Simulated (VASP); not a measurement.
## XPS shifts in Al9Cd

Wanted: the chemical shifts that photoemission would resolve in Al9Cd.

Method: PBE; plane waves and PAW (Cd, Al), in the first sound run; inputs show where later runs differ, in VASP 6.6.1.

**1. Starting point**

The cell holds 20 atoms: 2 Cd and 18 Al. Cell: a = 5.713 Å, b = 5.713 Å, c = 22.080 Å, α = 90.0°, β = 90.0°, γ = 90.0°. It derives from Al. Cd replaces host atoms (quarter in the top layer, both faces). Regions: layer 1, 4 atoms (3 Al and 1 Cd); layer 2, 4 atoms (4 Al); layer 3, 4 atoms (4 Al); other layers, 8 atoms (7 Al and 1 Cd). Vacuum lies along c.

**2. Relaxation**

The free atoms are relaxed first inside the given cell, which is kept (ISIF = 0), since local probes depend on the positions.

INCAR

```
SYSTEM = Al9Cd
PREC = Normal
ENCUT = 330
EDIFF = 1E-05
NELM = 100
ISMEAR = 0
SIGMA = 0.1
LREAL = Auto
ALGO = Fast
GGA = PE
NBANDS = 59
LWAVE = .FALSE.
LCHARG = .FALSE.
NCORE = 8
IBRION = 2
NSW = 50
ISIF = 0
EDIFFG = -0.05
```

POSCAR

```
Al9Cd
1.0
    5.7134227920      0.0000000000      0.0000000000
    0.0000000000      5.7134227920      0.0000000000
    0.0000000000      0.0000000000     22.0800000000
Cd Al
2 18
Selective dynamics
Direct
    0.0000000000      0.0000000000      0.6829710140  T T T
    0.0000000000      0.0000000000      0.3170289860  T T T
    0.5000000000      0.0000000000      0.6829710140  T T T
    0.0000000000      0.5000000000      0.6829710140  T T T
    0.5000000000      0.5000000000      0.6829710140  T T T
    0.2500000000      0.2500000000      0.5914855070  T T T
    0.7500000000      0.2500000000      0.5914855070  T T T
    0.2500000000      0.7500000000      0.5914855070  T T T
    0.7500000000      0.7500000000      0.5914855070  T T T
    0.0000000000      0.0000000000      0.5000000000  F F F
    0.5000000000      0.0000000000      0.5000000000  F F F
    0.0000000000      0.5000000000      0.5000000000  F F F
    0.5000000000      0.5000000000      0.5000000000  F F F
    0.2500000000      0.2500000000      0.4085144930  T T T
    0.7500000000      0.2500000000      0.4085144930  T T T
    0.2500000000      0.7500000000      0.4085144930  T T T
    0.7500000000      0.7500000000      0.4085144930  T T T
    0.5000000000      0.0000000000      0.3170289860  T T T
    0.0000000000      0.5000000000      0.3170289860  T T T
    0.5000000000      0.5000000000      0.3170289860  T T T
```

KPOINTS

```
Automatic mesh
0
Gamma
3 3 1
0 0 0
```

PAW data sets: Cd and Al (PBE family, release 64).

Started as:

```console
$ mpirun -np 8 vasp_std
```

The log of the run:

```text
[banner, memory and clock lines left out]
running    8 mpi-ranks, on    1 nodes
 distrk:  each k-point on    8 cores,    1 groups
 distr:  one band on    8 cores,    1 groups

 POSCAR found type information on POSCAR CdAl
 POSCAR found :  2 types and      20 ions
|                                                                             |
|           W    W    AA    RRRRR   N    N  II  N    N   GGGG   !!!           |
|           W    W   A  A   R    R  NN   N  II  NN   N  G    G  !!!           |
|           W    W  A    A  R    R  N N  N  II  N N  N  G       !!!           |
|           W WW W  AAAAAA  RRRRR   N  N N  II  N  N N  G  GGG   !            |
|           WW  WW  A    A  R   R   N   NN  II  N   NN  G    G                |
|           W    W  A    A  R    R  N    N  II  N    N   GGGG   !!!           |
|                                                                             |
|     For optimal performance we recommend to set                             |
|       NCORE = 2 up to number-of-cores-per-socket                            |
|     NCORE specifies how many cores store one orbital (NPAR=cpu/NCORE).      |
|     This setting can greatly improve the performance of VASP for DFT.       |
|     The default, NCORE=1 might be grossly inefficient on modern             |
|     multi-core architectures or massively parallel machines. Do your        |
|     Unfortunately you need to use the default for GW and RPA                |
|     calculations (for HF NCORE is supported but not extensively tested      |
|     yet).                                                                   |
|                                                                             |

 LDA part: xc-table for (Slater+PW92), standard interpolation
 POSCAR, INCAR and KPOINTS ok, starting setup
 FFT: planning ... GRIDC
 FFT: planning ... GRID_SOFT
 FFT: planning ... GRID
 WAVECAR not read
 entering main loop
       N       E                     dE             d eps       ncg     rms          rms(c)
DAV:   1     0.268824409709E+03    0.26882E+03   -0.21007E+04   354   0.708E+02
DAV:   2    -0.484420861835E+02   -0.31727E+03   -0.29851E+03   428   0.172E+02
DAV:   3    -0.688754585094E+02   -0.20433E+02   -0.19888E+02   436   0.450E+01
DAV:   4    -0.694173618153E+02   -0.54190E+00   -0.54025E+00   500   0.761E+00
DAV:   5    -0.694327360777E+02   -0.15374E-01   -0.15373E-01   540   0.124E+00    0.855E+00
RMM:   6    -0.655555911190E+02    0.38771E+01   -0.10155E+01   357   0.697E+00    0.796E+00
RMM:   7    -0.651592912055E+02    0.39630E+00   -0.84552E-01   357   0.249E+00    0.436E+00
RMM:   8    -0.650280556749E+02    0.13124E+00   -0.46402E-01   361   0.155E+00    0.766E-01
RMM:   9    -0.650224211997E+02    0.56345E-02   -0.50733E-02   362   0.672E-01    0.275E-01
RMM:  10    -0.650231500445E+02   -0.72884E-03   -0.14280E-02   389   0.381E-01    0.209E-01
RMM:  11    -0.650229008829E+02    0.24916E-03   -0.22345E-03   410   0.158E-01    0.168E-01
RMM:  12    -0.650223415173E+02    0.55937E-03   -0.16079E-03   361   0.881E-02    0.738E-02
RMM:  13    -0.650223172598E+02    0.24258E-04   -0.29723E-04   374   0.480E-02    0.230E-02
RMM:  14    -0.650221982436E+02    0.11902E-03   -0.43578E-04   346   0.390E-02    0.235E-02
RMM:  15    -0.650223241625E+02   -0.12592E-03   -0.62411E-05   276   0.199E-02    0.882E-03
RMM:  16    -0.650226524016E+02   -0.32824E-03   -0.43361E-05   255   0.157E-02    0.750E-03
RMM:  17    -0.650227874885E+02   -0.13509E-03   -0.90593E-06   238   0.941E-03    0.748E-03
RMM:  18    -0.650230242846E+02   -0.23680E-03   -0.98468E-06   214   0.693E-03    0.452E-03
RMM:  19    -0.650230823729E+02   -0.58088E-04   -0.36569E-06   204   0.528E-03    0.187E-03
RMM:  20    -0.650231042970E+02   -0.21924E-04   -0.20292E-06   160   0.399E-03    0.142E-03
RMM:  21    -0.650231068678E+02   -0.25709E-05   -0.45480E-07   132   0.301E-03
   1 F= -.65023107E+02 E0= -.64989093E+02  d E =-.650231E+02
 curvature:   0.00 expect dE= 0.000E+00 dE for cont linesearch  0.000E+00
 trial: gam= 0.00000 g(F)=  0.797E-01 g(S)=  0.000E+00 ort = 0.000E+00 (trialstep = 0.100E+01)
 search vector abs. value=  0.797E-01
 bond charge predicted
       N       E                     dE             d eps       ncg     rms          rms(c)
DAV:   1    -0.650799186445E+02   -0.56814E-01   -0.21430E+01   382   0.133E+01    0.438E-01
RMM:   2    -0.650891078355E+02   -0.91892E-02   -0.11517E-01   359   0.129E+00    0.270E-01
RMM:   3    -0.650912875306E+02   -0.21797E-02   -0.22569E-02   391   0.518E-01    0.188E-01
RMM:   4    -0.650913810713E+02   -0.93541E-04   -0.26877E-03   408   0.189E-01    0.164E-01
RMM:   5    -0.650913407169E+02    0.40354E-04   -0.50327E-04   368   0.834E-02    0.763E-02
RMM:   6    -0.650913607953E+02   -0.20078E-04   -0.13330E-04   355   0.444E-02    0.554E-02
RMM:   7    -0.650913226880E+02    0.38107E-04   -0.78882E-05   319   0.291E-02    0.139E-02
RMM:   8    -0.650913219377E+02    0.75037E-06   -0.28756E-05   257   0.187E-02
   2 F= -.65091322E+02 E0= -.65058894E+02  d E =-.682151E-01
[... from here on, the cycles between the ionic steps are left out ...]
   3 F= -.65161907E+02 E0= -.65130984E+02  d E =-.138800E+00
   4 F= -.65125037E+02 E0= -.65098221E+02  d E =-.101930E+00
   5 F= -.65173516E+02 E0= -.65142755E+02  d E =-.150409E+00
   6 F= -.65220059E+02 E0= -.65189772E+02  d E =-.465434E-01
   7 F= -.65275889E+02 E0= -.65246418E+02  d E =-.102373E+00
   8 F= -.65239611E+02 E0= -.65210216E+02  d E =-.660959E-01
   9 F= -.65284227E+02 E0= -.65255078E+02  d E =-.110712E+00
  10 F= -.65293236E+02 E0= -.65264145E+02  d E =-.900857E-02
 trial-energy change:   -0.009009  1 .order   -0.008926   -0.010815   -0.007037
 step:   6.2173(harm=  7.3740)  dis= 0.06975  next Energy=   -65.298443 (dE=-0.142E-01)
 bond charge predicted
       N       E                     dE             d eps       ncg     rms          rms(c)
DAV:   1    -0.652826188782E+02    0.10616E-01   -0.33659E+01   354   0.162E+01    0.498E-01
RMM:   2    -0.652976646232E+02   -0.15046E-01   -0.16356E-01   358   0.148E+00    0.255E-01
RMM:   3    -0.653007281433E+02   -0.30635E-02   -0.30799E-02   400   0.585E-01    0.196E-01
RMM:   4    -0.653008021697E+02   -0.74026E-04   -0.31160E-03   379   0.193E-01    0.174E-01
RMM:   5    -0.653007053913E+02    0.96778E-04   -0.81497E-04   354   0.995E-02    0.736E-02
RMM:   6    -0.653007590803E+02   -0.53689E-04   -0.19780E-04   339   0.519E-02    0.581E-02
RMM:   7    -0.653007075507E+02    0.51530E-04   -0.11326E-04   314   0.336E-02    0.832E-03
RMM:   8    -0.653007083234E+02   -0.77273E-06   -0.35321E-05   258   0.198E-02
  11 F= -.65300708E+02 E0= -.65271316E+02  d E =-.164809E-01
 curvature:  -5.53 expect dE=-0.322E-02 dE for cont linesearch -0.634E-03
 trial: gam=-0.10411 g(F)=  0.582E-03 g(S)=  0.000E+00 ort = 0.876E-03 (trialstep = 0.330E+01)
 search vector abs. value=  0.472E-03
 reached required accuracy - stopping structural energy minimisation
```

Wall time 29 s (8 MPI ranks of Intel Xeon 6975P-C (Granite Rapids), shared host); peak memory 0.99 GiB.

The logs omit lines about the potential files and the build; timing stands in the text.

OUTCAR, selected parts (step 2):

```text
ion  position               nearest neighbor table
   1  0.000  0.000  0.683-   6 2.86   7 2.86   8 2.86   9 2.86   3 2.86   4 2.86   4 2.86   3 2.86

  LATTYP: Found a simple tetragonal cell.
 ALAT       =     5.7134227920
 C/A-ratio  =     3.8645835962

 Subroutine GETGRP returns: Found 16 space group operations
 (whereof 16 operations were pure point group operations)

The static configuration has the point symmetry D_4h.

 Found      3 irreducible k-points:

   k-points           NKPTS =      3   k-points in BZ     NKDIM =      3   number of bands    NBANDS=     59

   dimension x,y,z NGX =    28 NGY =   28 NGZ =   98
   dimension x,y,z NGXF=    56 NGYF=   56 NGZF=  196

   ENCUT  =  330.0 eV  24.25 Ry    4.92 a.u.   8.46  8.46 32.70*2*pi/ulx,y,z

   NELECT =      78.0000    total number of electrons

 k-points in reciprocal lattice and weights: Automatic mesh
   0.00000000  0.00000000  0.00000000       0.111
   0.33333333  0.00000000  0.00000000       0.444
   0.33333333  0.33333333  0.00000000       0.444

 average (electrostatic) potential at core
       1 -40.7095       2 -40.7095       3 -79.2346       4 -79.2346       5 -79.2748
       6 -79.3314       7 -79.3314       8 -79.3314       9 -79.3314      10 -79.3254
      11 -79.2120      12 -79.2120      13 -79.3737      14 -79.3314      15 -79.3314
      16 -79.3314      17 -79.3314      18 -79.2346      19 -79.2346      20 -79.2748

 E-fermi :   1.3611

 k-point     1 :       0.0000    0.0000    0.0000
  band No.  band energies     occupation
    ...
     37       0.0426      2.00000
     38       0.1274      2.00000
     39       1.1362      1.99853
     40       1.3001      1.61134
     41       1.3001      1.61134
     42       1.4877      0.07340
     43       1.5144      0.03012
     44       1.7768      0.00000
     45       2.2904      0.00000
     46       2.2904      0.00000
    ...

 k-point     2 :       0.3333    0.0000    0.0000
  band No.  band energies     occupation
    ...
     36      -0.0539      2.00000
     37       0.0864      2.00000
     38       1.0134      2.00000
     39       1.2220      1.95082
     40       1.3331      1.30762
     41       1.5106      0.03439
     42       2.0692      0.00000
     43       2.4566      0.00000
     44       2.7586      0.00000
     45       2.7633      0.00000
    ...

 k-point     3 :       0.3333    0.3333    0.0000
  band No.  band energies     occupation
    ...
     34       0.0541      2.00000
     35       0.3980      2.00000
     36       0.7577      2.00000
     37       0.9503      2.00000
     38       1.2757      1.77268
     39       1.4763      0.10330
     40       1.6752      0.00001
     41       1.7200      0.00000
     42       1.7636      0.00000
     43       2.2704      0.00000
    ...

  energy-cutoff  :      330.00
  volume of cell :      720.76
      direct lattice vectors                 reciprocal lattice vectors
     5.713422792  0.000000000  0.000000000     0.175026431  0.000000000  0.000000000
     0.000000000  5.713422792  0.000000000     0.000000000  0.175026431  0.000000000
     0.000000000  0.000000000 22.080000000     0.000000000  0.000000000  0.045289855

 POSITION                                       TOTAL-FORCE (eV/Angst)
 -----------------------------------------------------------------------------------
      0.00000      0.00000     15.44154         0.000000      0.000000      0.020147
      0.00000      0.00000      6.63846        -0.000000      0.000000     -0.020147
      2.85671      0.00000     14.96702         0.000000      0.000000      0.042204
      0.00000      2.85671     14.96702         0.000000      0.000000      0.042204
      2.85671      2.85671     15.01611         0.000000      0.000000     -0.016630
      1.42996      1.42996     13.03003        -0.006709     -0.006709      0.018894
      4.28346      1.42996     13.03003         0.006709     -0.006709      0.018894
      1.42996      4.28346     13.03003        -0.006709      0.006709      0.018894
      4.28346      4.28346     13.03003         0.006709      0.006709      0.018894
      0.00000      0.00000     11.04000         0.000000      0.000000     -0.000000
      2.85671      0.00000     11.04000         0.000000      0.000000     -0.000000
      0.00000      2.85671     11.04000         0.000000      0.000000     -0.000000
      2.85671      2.85671     11.04000         0.000000      0.000000     -0.000000
      1.42996      1.42996      9.04997        -0.006709     -0.006709     -0.018894
      4.28346      1.42996      9.04997         0.006709     -0.006709     -0.018894
      1.42996      4.28346      9.04997        -0.006709      0.006709     -0.018894
      4.28346      4.28346      9.04997         0.006709      0.006709     -0.018894
      2.85671      0.00000      7.11298        -0.000000      0.000000     -0.042204
      0.00000      2.85671      7.11298        -0.000000      0.000000     -0.042204
      2.85671      2.85671      7.06389        -0.000000      0.000000      0.016630
 -----------------------------------------------------------------------------------
    total drift:                               -0.000000     -0.000000      0.000000

  FREE ENERGIE OF THE ION-ELECTRON SYSTEM (eV)
  ---------------------------------------------------
  free  energy   TOTEN  =       -65.3007083234 eV

  energy  without entropy=      -65.2419244740  energy(sigma->0) =      -65.27131640

 reached required accuracy - stopping structural energy minimisation
```

The run keeps the 16 symmetry operations of its start, so it cannot find a distortion of lower symmetry.

The steps of the relaxation:

```tsv
step	energy less that of the first step (eV)	largest force (eV/Å)
1	0.0000	0.6734
2	-0.0682	0.5161
3	-0.1388	0.3126
4	-0.1019	0.5050
5	-0.1504	0.2367
6	-0.1970	0.1903
7	-0.2528	0.1358
8	-0.2165	0.2589
9	-0.2611	0.1108
10	-0.2701	0.0710
11	-0.2776	0.0422
```

The atoms that moved most (Å):

```tsv
atom	dx	dy	dz	length
Cd2	0.000	0.000	-0.362	0.362
Cd1	0.000	0.000	0.362	0.362
Al3	0.000	0.000	-0.113	0.113
Al4	0.000	0.000	-0.113	0.113
Al19	0.000	0.000	0.113	0.113
Al18	0.000	0.000	0.113	0.113
Al5	0.000	0.000	-0.064	0.064
Al20	0.000	0.000	0.064	0.064
```

Final coordinates:

```
Cd Al
1.0
     5.71342    0.00000    0.00000
     0.00000    5.71342    0.00000
     0.00000    0.00000   22.08000
Cd Al
2 18
Direct
  0.00000 0.00000 0.69934
  0.00000 0.00000 0.30066
  0.50000 0.00000 0.67785
  0.00000 0.50000 0.67785
  0.50000 0.50000 0.68008
  0.25028 0.25028 0.59013
  0.74972 0.25028 0.59013
  0.25028 0.74972 0.59013
  0.74972 0.74972 0.59013
  0.00000 0.00000 0.50000
  0.50000 0.00000 0.50000
  0.00000 0.50000 0.50000
  0.50000 0.50000 0.50000
  0.25028 0.25028 0.40987
  0.74972 0.25028 0.40987
  0.25028 0.74972 0.40987
  0.74972 0.74972 0.40987
  0.50000 0.00000 0.32215
  0.00000 0.50000 0.32215
  0.50000 0.50000 0.31992
```

This step gave:

| Property | Result |
| --- | --- |
| free energy (TOTEN) | -65.3007 eV |
| energy at zero smearing | -65.2713 eV |
| Fermi energy | 1.361 eV |

The forces on the free atoms are under 0.05 eV/Å.

(Part 1 of 3 ends here.)

[Lines on the potential files, build, host, timing and source positions are cut from VASP's logs without a mark.]

[Logs are printed without paths, hosts, clocks, repeated set-up lines and the standing remarks that a program may print on its own settings, such as how far it seeks lower states.]

[Hosts, paths, dates, database ids (printed as entryN), source tags and the programs' standing remarks are cut or masked in the printed files.]
